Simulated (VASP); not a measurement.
These are PBE GGA, VASP's PBE PAW potentials (set 64) (plane waves; VASP) values and carry that method's errors.

VASP ran on this input.

**INCAR**
```
# general
SYSTEM  = LiCl
PREC    = Accurate
ENCUT   = 620
LREAL   = .False.
LASPH   = .True.

# electronic loop
EDIFF   = 1E-6
NELM    = 100
ALGO    = Normal

# smearing
ISMEAR  = 0
SIGMA   = 0.05

# functional
GGA     = PE

# ions
IBRION  = 2
NSW     = 40
ISIF    = 3
EDIFFG  = -0.02
PSTRESS = 450

# output
LWAVE   = .False.
LCHARG  = .False.
```

### KPOINTS
```
Automatic mesh
0
Gamma
10 10 10
0 0 0
```

POSCAR:
```
LiCl
1
    0.0000000000     2.1850157928     2.1850157928
    2.1850157928     0.0000000000     2.1850157928
    2.1850157928     2.1850157928     0.0000000000
Li Cl
1 1
Direct
  0.0000000000   0.0000000000   0.0000000000
  0.5000000000   0.5000000000   0.5000000000
```

POTCAR, in this order: Li_sv Cl (PBE.64 set). Program: vasp_std.

**Question.** What does the run give for the energy per atom (σ→0), without the pressure–volume term?

**Answer.** 
The energy per atom (σ→0) comes out as -3.089 eV/atom. The pressure is 44.92 GPa, close to the 45 GPa that PSTRESS sets.

**OSZICAR**
```
...
DAV:   6    -0.617884173980E+01    0.65721E-01   -0.12688E-01   999   0.227E+00    0.291E+00
DAV:   7    -0.617591407788E+01    0.29277E-02   -0.75993E-02  1337   0.190E+00    0.128E+00
DAV:   8    -0.617770591825E+01   -0.17918E-02   -0.65947E-03   939   0.766E-01    0.193E-01
DAV:   9    -0.617768132826E+01    0.24590E-04   -0.12916E-04  1183   0.102E-01    0.384E-02
DAV:  10    -0.617769821539E+01   -0.16887E-04   -0.37474E-05  1027   0.719E-02    0.151E-02
DAV:  11    -0.617769936348E+01   -0.11481E-05   -0.19509E-06  1114   0.155E-02    0.570E-03
DAV:  12    -0.617770015309E+01   -0.78961E-06   -0.18861E-07   587   0.468E-03
   1 F= -.31772644E+00 E0= -.31772644E+00  d E =-.317726E+00
```

With PSTRESS set, F and E0 in the last line of OSZICAR are the enthalpy of the cell, which includes the pressure–volume term; the DAV lines give the energy without it.

The compound is LiCl in the rock salt structure. It was relaxed first under an external pressure of 45 GPa.
